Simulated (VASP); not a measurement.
Given:

```yaml
crystal:
  lattice:
    - [-1.56505, 1.56505, 1.56505]
    - [1.56505, -1.56505, 1.56505]
    - [1.56505, 1.56505, -1.56505]
  atoms:
    - { symbol: Mo, position: [0.00000, 0.00000, 0.00000] }
```

All values below come from PBEsol GGA, VASP's PBE PAW potentials (set 64) (plane waves; VASP). Numerical set-up: 480 eV cut-off, 20×20×20 Γ-centred mesh, first-order Methfessel-Paxton smearing of 0.10 eV, potentials Mo_sv.

Each row applies one change to this cell, which was relaxed at other settings and keeps the small stress of the first row; at a fixed cut-off the stress holds a Pulay part, so it need not integrate to ΔE exactly. Stress is in GPa, positive when the cell is compressed.

```
change                                    ΔE (meV/atom)     σxx     σyy    σzz  largest shear component, with its sign (GPa)  largest force (eV/Å)
----------------------------------------  -------------  ------  ------  -----  --------------------------------------------  --------------------
none                                                0.0    0.57    0.57   0.57                                          0.00                 0.000
biaxial strain of +0.5 % in the xy plane            1.0   -2.71   -2.71  -1.17                                          0.00                 0.000
biaxial strain of -0.5 % in the xy plane            2.2    3.97    3.97   2.42                                          0.00                 0.000
biaxial strain of +1.0 % in the xy plane            5.0   -5.86   -5.86  -2.78                                          0.00                 0.000
biaxial strain of -1.0 % in the xy plane            7.7    7.54    7.54   4.39                                          0.00                 0.000
biaxial strain of +1.5 % in the xy plane           12.1   -8.88   -8.88  -4.28                                          0.00                 0.000
biaxial strain of -1.5 % in the xy plane           16.6   11.28   11.28   6.45                                          0.00                 0.000
biaxial strain of +2.0 % in the xy plane           22.1  -11.76  -11.76  -5.70                                          0.00                 0.000
biaxial strain of -2.0 % in the xy plane           29.1   15.19   15.19   8.60                                          0.00                 0.000
biaxial strain of +2.5 % in the xy plane           34.9  -14.49  -14.49  -7.04                                          0.00                 0.000
biaxial strain of -2.5 % in the xy plane           45.2   19.33   19.33  10.81                                          0.00                 0.000
biaxial strain of +3.0 % in the xy plane           50.4  -17.06  -17.06  -8.33                                          0.00                 0.000
biaxial strain of -3.0 % in the xy plane           65.3   23.71   23.71  13.07                                          0.00                 0.000
```

Failed runs are left out, and for metals the shear rows, which the mesh's noise covers.

The compound is Mo in the bcc structure.
